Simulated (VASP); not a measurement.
# LaSb (Fm-3m) in VASP: notebook

Runs on LaSb. Level: LDA. Tasks: single point.

Everything below comes from runs of VASP 6.6.1. Logs are shortened: lines on timing, memory, paths and dates and some standing lists are left out, and cuts for length are marked.

### 1 The structure

The structure is cubic, space group Fm-3m (No. 225). Conventional cell: a = 6.360 Å, b = 6.360 Å, c = 6.360 Å, α = 90.00°, β = 90.00°, γ = 90.00°. La (site symmetry m-3m) is surrounded by 6 Sb at 3.18 Å. Sb (site symmetry m-3m) is surrounded by 6 La at 3.18 Å.

The cell was built by a generator and needn't be a form met in nature.

### 2 Single point, LDA

INCAR

```
PREC = Accurate ; ENCUT = 520
EDIFF = 1E-6 ; ISMEAR = -1
SIGMA = 0.05 ; LREAL = False
LASPH = True ; NELM = 80
ALGO = Normal ; ISIF = 2
LWAVE = False ; LCHARG = False
GGA = CA ; NBANDS = 15
```

KPOINTS

```
regular mesh
0
Gamma
  6 6 6
```

POSCAR

```
LaSb
1.0
    0.0000000000      3.1800548061      3.1800548061
    3.1800548061      0.0000000000      3.1800548061
    3.1800548061      3.1800548061      0.0000000000
La Sb
1 1
Direct
    0.0000000000      0.0000000000      0.0000000000
    0.5000000000      0.5000000000      0.5000000000
```

Potentials or basis: VASP PAW LDA potentials, release 64 (La, Sb).

Run with:

```console
> cat potpaw_LDA.64/La/POTCAR potpaw_LDA.64/Sb/POTCAR > POTCAR
> mpirun -np 1 vasp_std > vasp.out
```

OUTCAR:

```text
PREC = Accurate
   ENCUT = 520
   EDIFF = 1E-6
   ISMEAR = -1
   LREAL = False
   LASPH = True
   NELM = 80
   ISIF = 2
   GGA = CA

 ion  position               nearest neighbor table
   1  0.000  0.000  0.000-   2 3.18   2 3.18   2 3.18   2 3.18   2 3.18   2 3.18
   2  0.500  0.500  0.500-   1 3.18   1 3.18   1 3.18   1 3.18   1 3.18   1 3.18

  LATTYP: Found a face centered cubic cell.
 ALAT       =     6.3601096122

  Lattice vectors:

 A1 = (   0.0000000000,   3.1800548061,   3.1800548061)
 A2 = (   3.1800548061,   0.0000000000,   3.1800548061)
 A3 = (   3.1800548061,   3.1800548061,   0.0000000000)

Analysis of symmetry for initial positions (statically):
=====================================================================
 Subroutine PRICEL returns:
 Original cell was already a primitive cell.

 Routine SETGRP: Setting up the symmetry group for a
 face centered cubic supercell.

 Subroutine GETGRP returns: Found 48 space group operations
 (whereof 48 operations were pure point group operations)
 out of a pool of 48 trial point group operations.

The static configuration has the point symmetry O_h .

Analysis of symmetry for dynamics (positions and initial velocities):
=====================================================================
 Subroutine PRICEL returns:
 Original cell was already a primitive cell.

 Routine SETGRP: Setting up the symmetry group for a
 face centered cubic supercell.

 Subroutine GETGRP returns: Found 48 space group operations
 (whereof 48 operations were pure point group operations)
 out of a pool of 48 trial point group operations.

The dynamic configuration has the point symmetry O_h .

 Subroutine INISYM returns: Found 48 space group operations
 (whereof 48 operations are pure point group operations),
 and found     1 'primitive' translations

----------------------------------------------------------------------------------------

                                     Primitive cell

  volume of cell :      64.3182

  direct lattice vectors                    reciprocal lattice vectors
     0.000000000  3.180054806  3.180054806    -0.157229995  0.157229995  0.157229995
     3.180054806  0.000000000  3.180054806     0.157229995 -0.157229995  0.157229995
     3.180054806  3.180054806  0.000000000     0.157229995  0.157229995 -0.157229995

  length of vectors
     4.497276636  4.497276636  4.497276636     0.272330339  0.272330339  0.272330339

  position of ions in fractional coordinates (direct lattice)
     0.000000000  0.000000000  0.000000000
[... 80 lines left out ...]
   NELECT =      16.0000    total number of electrons
   NUPDOWN=      -1.0000    fix difference up-down
   EMIN   =  10.00;   EMAX   =-10.00  energy-range for DOS
   EFERMI =   0.00;   METHOD = LEGACY
   ISMEAR =    -1;   SIGMA  =   0.05  broadening in eV -4-tet -1-fermi 0-gaus
   EFERMI_NEDOS =   21; number of points for ismear=-14 and -15
   IALGO  =     38    algorithm
   IMIX   =      4    mixing-type and parameters
     AMIX     =   0.40;   BMIX     =  1.00
     AMIX_MAG =   1.60;   BMIX_MAG =  1.00
  volume/ion in A,a.u.               =      32.16       217.02
  Fermi-wavevector in a.u.,A,eV,Ry     =   1.029604  1.945669 14.423324  1.060084
  Thomas-Fermi vector in A             =   2.163660
   LORBIT       =      0    0 simple, 1 ext, 2 COOP (PROOUT), +10 PAW based schemes
   GGA     = CA    functional components
   LHFCALC =     F    Hartree Fock is set to
   AEXX    =    0.0000 exact exchange contribution
   IVDW    =     0    specifies the selected vdW correction
   LEPSILON=     F    determine dielectric tensor
   LRPA    =     F    only Hartree local field effects (RPA)
 non-spin polarized calculation
  energy-cutoff  :      520.00
  volume of cell :       64.32
 maximum number of plane-waves:      1759
 NGX is ok and might be reduce to    36
   NGX = 17   NGY = 17   NGZ = 17

 number of electron      16.0000000 magnetization

 Free energy of the ion-electron system (eV)
  ---------------------------------------------------
  ext. energy  EPLUGINS =         0.00000000
  ---------------------------------------------------
  free energy    TOTEN  =       -12.89829079 eV

  energy without entropy =      -12.89212653  energy(sigma->0) =      -12.89520866

 E-fermi :   7.0099     XC(G=0):  -9.8624

 val. band max:        7.0061761896   @ k =   0.3333   0.3333   0.0000
 cond. band min:       7.3491910113   @ k =   0.0000   0.0000   0.0000
 fundamental gap:      0.3430148218
 Fermi energy:         7.0098939668

 k-point     1 :       0.0000    0.0000    0.0000
  band No.  band energies     occupation
      1     -25.0727      2.00000
      2      -8.7456      2.00000
      3      -8.7456      2.00000
      4      -8.7456      2.00000
      5      -1.9944      2.00000
      6       7.3492      0.00226
      7       7.3492      0.00226
      8       7.3492      0.00226
      9       8.3663      0.00000
     10       8.3663      0.00000
     11       8.3663      0.00000
     12       9.0981      0.00000
     13       9.1969      0.00000
     14       9.1969      0.00000
[... 257 lines left out ...]
      2      -9.0194      2.00000
      3      -8.9226      2.00000
      4      -8.8932      2.00000
      5      -1.1463      2.00000
      6       5.6300      2.00000
      7       5.6851      2.00000
      8       5.9270      2.00000
      9       8.2565      0.00000
     10       9.1660      0.00000
     11       9.3361      0.00000
     12       9.3701      0.00000
     13       9.4086      0.00000
     14       9.4942      0.00000
     15       9.5591      0.00000

------------------------ aborting loop because EDIFF is reached ----------------------------------------

  FORCE on cell =-STRESS in cart. coord.  units (eV):
  Direction    XX          YY          ZZ          XY          YZ          ZX
  --------------------------------------------------------------------------------------
  -------------------------------------------------------------------------------------
  Total        0.5260191      0.5260191      0.5260191     -0.0000000      0.0000000      0.0000000
  in kB       13.1032279     13.1032279     13.1032279     -0.0000000      0.0000000      0.0000000
  external PRESSURE =      13.1032279 kB  Pullay stress =       0.0000000 kB

 VOLUME and BASIS-vectors are now :
 -----------------------------------------------------------------------------
  energy-cutoff  :      520.00
  volume of cell :       64.32
      direct lattice vectors                 reciprocal lattice vectors
     0.000000000  3.180054806  3.180054806    -0.157229995  0.157229995  0.157229995
     3.180054806  0.000000000  3.180054806     0.157229995 -0.157229995  0.157229995
     3.180054806  3.180054806  0.000000000     0.157229995  0.157229995 -0.157229995

 POSITION                                       TOTAL-FORCE (eV/Angst)
 -----------------------------------------------------------------------------------
      0.00000      0.00000      0.00000         0.000000     -0.000000      0.000000
      3.18005      3.18005      3.18005        -0.000000      0.000000      0.000000
 -----------------------------------------------------------------------------------
    total drift:                               -0.000000      0.000000      0.000000

  FREE ENERGIE OF THE ION-ELECTRON SYSTEM (eV)
  ---------------------------------------------------
  free  energy   TOTEN  =       -12.8982907927 eV

  energy  without entropy=      -12.8921265311  energy(sigma->0) =      -12.89520866
```

OSZICAR:

```text
N       E                     dE             d eps       ncg     rms          rms(c)
DAV:   1     0.128302769660E+03    0.12830E+03   -0.54535E+03   480   0.126E+03
DAV:   2     0.108511303574E+01   -0.12722E+03   -0.11545E+03   623   0.187E+02
DAV:   3    -0.122764877504E+02   -0.13362E+02   -0.12922E+02   659   0.102E+02
DAV:   4    -0.129921557261E+02   -0.71567E+00   -0.71383E+00   881   0.187E+01
DAV:   5    -0.130089758493E+02   -0.16820E-01   -0.16816E-01   617   0.271E+00    0.383E+00
DAV:   6    -0.129208920896E+02    0.88084E-01   -0.12725E-01   695   0.167E+00    0.237E+00
DAV:   7    -0.128998533320E+02    0.21039E-01   -0.74235E-02   834   0.147E+00    0.629E-01
DAV:   8    -0.128986109883E+02    0.12423E-02   -0.15915E-02   810   0.660E-01    0.141E-01
DAV:   9    -0.128982923528E+02    0.31864E-03   -0.15310E-03   830   0.269E-01    0.555E-02
DAV:  10    -0.128982890200E+02    0.33327E-05   -0.13865E-04   873   0.105E-01    0.188E-02
DAV:  11    -0.128982907700E+02   -0.17500E-05   -0.11094E-05   791   0.283E-02    0.513E-03
DAV:  12    -0.128982907927E+02   -0.22658E-07   -0.14367E-06   568   0.100E-02
   1 F= -.12898291E+02 E0= -.12895209E+02  d E =-.616426E-02
```

It took 8.1 s on 1 thread of Intel Xeon 6975P-C (Granite Rapids), shared host; peak memory 0.18 GiB.

What came out:

| Quantity | Value |
| --- | --- |
| Free energy | -12.8983 eV |
| Pressure | 1.3 GPa |
| Band gap on the k mesh | none (metal or under the smearing width) |

Spin-orbit coupling is left out, which matters for the levels of La, Sb.

[end of part 1 of 2]
